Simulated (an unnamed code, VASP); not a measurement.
# AlRh (Al-Rh stack, (111) layers) in two plane-wave programs, part 2 of 2

One calculation is typed for both programs; each brings its own data sets. How far apart do they land? The cell is taken from a series of runs on this material, whose earlier steps may have relaxed, scaled, displaced or heated it; both programs get it as it stands.

VASP 6.6.1 and the unnamed code.

So far: Set-up; VASP: zone-centre phonons, PBEsol.

## 3. The unnamed code: zone-centre phonons, PBEsol

Level of this step: the unnamed code beside VASP: Kohn-Sham DFT, plane waves, PBEsol (unnamed code).

The unnamed code runs on its PAW soft_1 files.

The same cell, functional, mesh and smearing now go to the unnamed code, which takes its cutoff from its data sets.

Input file input.yaml:

```yaml
crystal:
  lattice:
    - [2.7095700878, -2.911e-06, 0.0]
    - [-1.3547825229, 2.3465579848, 0.0]
    - [0.0, 0.0, 28.1878614963]
  atoms:
    - { symbol: Al, position: [0.0, 0.0, 0.1997398737] }
    - { symbol: Rh, position: [0.3333333333, 0.6666666667, 0.2683314626] }
  periodic: [true, true, false]
kpoints:
  mp_grid: { grid: [6, 6, 1] }
hamiltonian:
  xc: pbesol
  pseudopotentials: { kind: paw, paw: { folder: soft_1 }, xc_functional: pbe }
scf:
  occupations: { method: methfessel_paxton, width: 0.2 }
output:
  eigenvalues: true
phonons:
  method: dfpt
  qmesh: [2, 2, 1]
  temperatures: { t_max: 1000, t_step: 50 }
  qpath:
    path:
      - [0.0, 0.0, 0.0]
      - [0.5, 0.0, 0.0]
      - [0.33333333, 0.33333333, 0.0]
      - [0.0, 0.0, 0.0]
    npoints: 10
```

On the command line:

```
dft run input.yaml --threads 4 --pin off --max-ram 12288MiB --backend cpu --events-out ev --progress --plain --runs-dir out
```

Numbers of over 12 decimals in the logs are rounded to 6 here.

Output:

```text
Engine: dft, aarch64-unknown-linux-gnu
Pseudopotentials: kind: paw
Pseudopotential: Al, paw, valence charge 3, recommended cutoff 420 eV (normal), soft_1/Al.paw
Pseudopotential: Rh, paw, valence charge 17, recommended cutoff 420 eV (normal), soft_1/Rh.paw
Functional definition: PBEsol
  exchange = pbesol_x
  correlation = pbesol_c
Crystal: 2 atoms, lattice volume = 179.223 Å³
Basis set: ecut = 420 eV, 3545 PW (Γ), exchange–correlation on 40×40×384 points (8 copies of the dense FFT grid, shifted against one another)
Bands: 14, of which v1, the nominal top of the filled ones, is band 10 counted from 1 (9 counted from 0)
Symmetry: 6 space group operations
k-points: 7 of 36 (time reversal used)
Non-local potential: Al, projectors of the file, l = 0: 2, l = 1: 2, l = 2: 1
Non-local potential: Rh, projectors of the file, l = 0: 3, l = 1: 2, l = 2: 2, l = 3: 1
PAW form: soft (Blöchl's): semilocal exchange-correlation on the pseudo side does not see the compensation charge
PAW frozen core: Al, regenerated for the run's functional, and the local potential with it (the file was generated under x = pbe(κ = 0.804, μ = 0.219515), c = pbe(β = 0.066725))
PAW frozen core: Rh, regenerated for the run's functional, and the local potential with it (the file was generated under x = pbe(κ = 0.804, μ = 0.219515), c = pbe(β = 0.066725))
PAW one-centre angular grid: Al, 110 points (default); XC on 64 Gauss nodes
PAW one-centre angular grid: Rh, 590 points (default); XC on 64 Gauss nodes
Initial density: superposition of atomic densities (neutral atoms: chi_scale 0, normalization atom)
Initial wavefunctions: pseudopotential atomic-orbital guess
Functional: x = pbesol(κ = 0.804, μ = 0.123457), c = pbesol(β = 0.046)
SCF iter   1: F=—  HF=-6863.795560 eV  |F-HF|=—  |Δ(HF+E_count)|=         —  Δρ=3.92e-2  dr2=5.90e0  ethr=3.10e-3  ⟨swp⟩=13.3  Hψ=1048  notcnv=0
preconditioner: auto → LDOS  [insulator: Δε(μ)=0.189 eV  Ē_g=7.307 eV  σ=0.200 eV  W_gap=0.69  n_scr=16 (ndim 8)  ℏωp=9.6 eV  f_vac=0.753  D(μ)=3.63/eV (n_scr^D=16)  ε∞_Penn≈2.7  β→1.0]
SCF iter   2: F=—  HF=-6864.267592 eV  |F-HF|=—  |Δ(HF+E_count)|=   4.72e-1  S|Δr|=    0.00e0  Δρ=4.35e-2  dr2=1.08e1  ethr=3.10e-3  ⟨swp⟩=5.1  Hψ=388  notcnv=0
SCF iter   3: F=—  HF=-6862.728378 eV  |F-HF|=—  |Δ(HF+E_count)|=    1.54e0  S|Δr|=    0.00e0  Δρ=1.03e-2  dr2=5.19e-1  ethr=3.10e-3  ⟨swp⟩=4.1  Hψ=358  notcnv=0  defer=1
SCF iter   4: F=—  HF=-6862.684617 eV  |F-HF|=—  |Δ(HF+E_count)|=   4.38e-2  S|Δr|=    0.00e0  Δρ=2.85e-3  dr2=1.57e-2  ethr=2.60e-3  ⟨swp⟩=2.9  Hψ=199  notcnv=0  defer=1
SCF iter   5: F=—  HF=-6862.684450 eV  |F-HF|=—  |Δ(HF+E_count)|=   1.66e-4  S|Δr|=    0.00e0  Δρ=1.02e-3  dr2=4.46e-3  ethr=7.87e-5  ⟨swp⟩=3.9  Hψ=257  notcnv=0
SCF iter   6: F=—  HF=-6862.684409 eV  |F-HF|=—  |Δ(HF+E_count)|=   4.18e-5  S|Δr|=    0.00e0  Δρ=4.39e-4  dr2=4.07e-4  ethr=2.23e-5  ⟨swp⟩=2.1  Hψ=130  notcnv=0
SCF iter   7: F=—  HF=-6862.684399 eV  |F-HF|=—  |Δ(HF+E_count)|=   9.59e-6  S|Δr|=    0.00e0  Δρ=1.42e-4  dr2=3.40e-5  ethr=2.04e-6  ⟨swp⟩=3.4  Hψ=189  notcnv=0
SCF iter   8: F=—  HF=-6862.684412 eV  |F-HF|=—  |Δ(HF+E_count)|=   1.32e-5  S|Δr|=    0.00e0  Δρ=5.14e-5  dr2=2.16e-5  ethr=1.70e-7  ⟨swp⟩=3.3  Hψ=213  notcnv=0
SCF iter   9: F=—  HF=-6862.684421 eV  |F-HF|=—  |Δ(HF+E_count)|=   8.90e-6  S|Δr|=    0.00e0  Δρ=3.75e-5  dr2=9.39e-6  ethr=1.08e-7  ⟨swp⟩=1.4  Hψ=109  notcnv=0
SCF iter  10: F=—  HF=-6862.684418 eV  |F-HF|=—  |Δ(HF+E_count)|=   2.51e-6  S|Δr|=    0.00e0  Δρ=1.27e-5  dr2=6.51e-7  ethr=4.69e-8  ⟨swp⟩=2.7  Hψ=151  notcnv=0
SCF iter  11: F=—  HF=-6862.684477 eV  |F-HF|=—  |Δ(HF+E_count)|=   5.84e-5  S|Δr|=    0.00e0  Δρ=4.77e-6  dr2=1.77e-7  ethr=3.25e-9  ⟨swp⟩=3.3  Hψ=210  notcnv=0
SCF iter  12: F=—  HF=-6862.684477 eV  |F-HF|=—  |Δ(HF+E_count)|=   5.66e-8  S|Δr|=    0.00e0  Δρ=2.86e-6  dr2=2.68e-8  ethr=8.86e-10  ⟨swp⟩=2.3  Hψ=150  notcnv=0
SCF iter  13: F=—  HF=-6862.684477 eV  |F-HF|=—  |Δ(HF+E_count)|=   4.20e-8  S|Δr|=    0.00e0  Δρ=1.61e-6  dr2=1.81e-8  ethr=1.34e-10  ⟨swp⟩=3.4  Hψ=202  notcnv=0
SCF iter  14: F=—  HF=-6862.684477 eV  |F-HF|=—  |Δ(HF+E_count)|=   3.29e-9  S|Δr|=    0.00e0  Δρ=2.72e-7  dr2=3.18e-10  ethr=9.03e-11  ⟨swp⟩=3.1  Hψ=161  notcnv=0
SCF iter  15: F=—  HF=-6862.684477 eV  |F-HF|=—  |Δ(HF+E_count)|=  7.40e-10  S|Δr|=    0.00e0  Δρ=8.01e-8  dr2=2.28e-11  ethr=1.59e-12  ⟨swp⟩=4.0  Hψ=238  notcnv=0
SCF iter  16: F=-6862.684477 eV  HF=-6862.684477 eV  |F-HF|=2.00e-11  |Δ(HF+E_count)|=   1.04e-9  S|Δr|=    0.00e0  Δρ=3.80e-8  dr2=3.47e-12  ethr=1.00e-12  ⟨swp⟩=13.9  Hψ=778  notcnv=0
SCF 1 converged in 16 iterations: F = -6862.684477 eV  dr2 = 3.47e-12
  greatest PAW one-centre occupation: 0.999 electrons in one spin orbital (limit 2), on the Rh atom at site 1 (counted from 0), in its partial waves of l = 0
phonons: the bands overlap, so this run is a metal and interpolates without the dipole-dipole term. If the crystal is really an insulator or semiconductor, its LO-TO splitting is missing
NSCF: frozen V_eff on 7 k-points
WARN: eigensolver did not converge in 6 slots of this pass, the one above among them; of largest residual over every band (k=1): 1 band(s) unlocked (lowest unlocked band 13, counted from 0; max residual 1.12e-3 eV among the unlocked bands, 1.12e-3 eV over every band); of lowest unlocked band (k=0): band 13
NSCF: frozen V_eff on 20 k-points
DFPT response loops at q = (0, 0, 0) (fractional): preconditioner auto → none (partly filled bands, converged f_vac=0.768); β = 0.50; Broyden in place of MSR1
NSCF: frozen V_eff on 40 k-points
DFPT response loops at q = (0, -0.5, 0) (fractional): mixed as the last ones told, above
SCF converged after 16 iterations
Stability not checked: this state was not tested for a lower state beside it, because cold or Methfessel-Paxton smearing, or corrected tetrahedra, fill the levels in a way that the test cannot read (fill_not_monotonic; see scf.lower_state_search)
Free energy (F): -6862.684477 eV
Harris-Foulkes:  -6862.684477 eV  (|F-HF|=2.00e-11)
Internal energy: -6862.658915 eV  (E = F + TS)
E sigma→0 (E₀):  -6862.678086 eV
Entropy (-TS):   -0.025562 eV (-12.781 meV/atom)
Fermi energy:    -4.924908 eV
--- Per-component energies (eV) ---
  E_band       = -565.398494
  E_kinetic    = 561.725008
  E_local      = -36762.359011  (includes V_loc(G=0)·N_el)
  E_nonlocal   = 312.284786
  E_hartree    = 17949.546866
  E_xc         = -237.519698
  E_vxc        = -281.253906  (∫ρ·V_xc dr)
  E_paw        = -3998.091725  (= ΣΔE_a)
  E_vpaw       = -294.889410  (= ΣTr[D̂ρ^β])
  E_aug_tail   = 0.000147  (compensation charges beyond the density's cutoff)
  E_ewald      = 15311.459372
  E_core_change = 0.295340  (= ΣΔE_core)
  E_smearing   = -0.025562  (= −TS)
  E_closure    = 0.000000  (closes the sum)
  Σ components = -6862.684477   (vs F -6862.684477, Δ=0.00e0)
--- Band table (eV; the first three rows and the last of 7) ---
  k-point 0: bands = [... 6 lower, -7.2755, -7.2421, -7.2421, -5.1731, -5.1731, -4.8209, -0.8811, 0.0875]
  k-point 1: bands = [... 6 lower, -7.6738, -6.8720, -6.5717, -6.5591, -5.3637, -3.2310, -0.1070, 0.8342]
  k-point 2: bands = [... 6 lower, -8.0222, -6.2809, -5.7672, -5.3478, -4.8890, -1.9505, -0.2125, 2.1336]
  k-point 6: bands = [... 6 lower, -7.6332, -7.2482, -7.2225, -3.9989, -3.6432, -2.2507, 1.6465, 2.2930]
--- Phonons (Γ-DFPT): 4 representative perturbations + reference (Σ response iterations 25) ---
  ASR residual: 8.553e-5 → 0.000e0 eV/Å²; symmetrization residual: 4.731e-6 eV/Å²
  ASR residual per site (eV/Å²): 1.25e-5 8.55e-5
  Γ frequencies (cm⁻¹): 0.00 0.00 0.00 144.71 144.71 296.85
--- Phonons (arbitrary-q DFPT): 2 irreducible q on the 2×2×1 mesh ---
  q = [0.0000, 0.0000, 0.0000] (star 1, of the zone-centre solve; hermiticity 9.39e-7, symmetrization 3.41e-7): -0.00 -0.00 0.00 144.71 144.71 296.85
  q = [0.0000, -0.5000, 0.0000] (star 3, 6 solved perturbations in 106 linear systems a pass and spin channel, the states on 20 of 36 k-point pairs; hermiticity 1.09e-6, symmetrization 5.63e-7): 52.32 113.80 131.38 246.33 257.49 390.57
  sum rule: each row above includes the acoustic sum rule's correction from the zone centre's row sums; it moved no ω² by more than (0.48 cm⁻¹)²
  mesh force constants: q→R imaginary residual 3.31e-17; ASR residual 8.553e-5 → 0.000e0 eV/Å²; symmetrization residual 6.217e-15 eV/Å²
  interpolated dispersion: 31 rows × 6 modes
  density of states and harmonic sums: on the 26×26×1 q-mesh, interpolated from the force constants of a 2×2×1 supercell (no non-analytic term)
  largest difference from the sums on the solved wave vectors: F 1.08e-1 eV, S 1.51e-4 and C_V 4.36e-5 eV/K
  zero-point energy: 0.066916 eV/cell   skipped modes (ω ≤ 0): 21, of them read as no rigid motion or as one in doubt: 18 (2.396e-1 modes/cell left out, lowest -29.88 cm⁻¹)   left out of the sums: 4.07e-2 of the cell's modes: C_V's classical limit lies that fraction below 3 k_B per atom; for a crystal, a wire or a layer, F and S can be off by more, and a phonons.interpolated_qmesh denser along its periods is the remedy for the sampling
```

The job ended after 17 s (4 threads of Arm Neoverse V1, shared host; peak memory 0.67 GiB).

The column dr2 measures how far the density is from self-consistency, as an energy; F and HF (Harris–Foulkes) agree once it is small.

## 4. Side by side

Known differences besides the potentials themselves: the unnamed code cuts the interaction across the vacuum, VASP repeats the sheet without a dipole correction; VASP's run holds the zone centre alone; the data sets hold 20 valence electrons in the unnamed code (on its PAW soft_1 files) and 18 in VASP; the cutoff is 420 eV in the unnamed code and 500 eV in VASP; the unnamed code makes its cores anew for this functional, VASP keeps those of its PBE data sets. Total energies have different zeros and are not compared.

Compared:

```tsv
quantity	unnamed code	VASP	difference
optical mode 1 to 2 (cm⁻¹)	144.7	145.9	-0.83 %
optical mode 3 (cm⁻¹)	296.9	299.6	-0.91 %
```

Modes are paired by rising frequency, not by their patterns, so a pair may set unlike modes beside each other; they are those without the splitting of longitudinal modes. Where the cell holds vacuum, a pressure given here is an average over it and none of the material.

## 5. Outcome

| Property | Result |
| --- | --- |
| r.m.s. difference of the optical zone-centre modes, each program's sorted by frequency (zone-centre phonons, PBEsol) | 1.9 cm⁻¹ |
| difference in optical mode 3 (zone-centre phonons, PBEsol) | -0.9 % |

What this shows: The r.m.s. difference of the optical zone-centre modes, each program's sorted by frequency is 1.9 cm⁻¹ (zone-centre phonons, PBEsol). The data sets hold unlike numbers of valence electrons (20 in the unnamed code and 18 in VASP), so part of the differences may come from the potentials. Among the rows given in per cent, the largest difference of the zone-centre phonons, PBEsol pair is in optical mode 3, -0.9 %. Such differences can come from data sets, numerical settings and the points named under the comparisons, not from the functional's error against experiment.

[Lines on the potential files, build, host, timing and source positions are cut from VASP's logs without a mark.]

[Logs are printed without paths, hosts, clocks, repeated set-up lines and the standing remarks that a program may print on its own settings, such as how far it seeks lower states.]

[Hosts, paths, dates, database ids (printed as entryN), source tags and the programs' standing remarks are cut or masked in the printed files.]

[VASP runs that did not converge can be left out without a line of their own.]
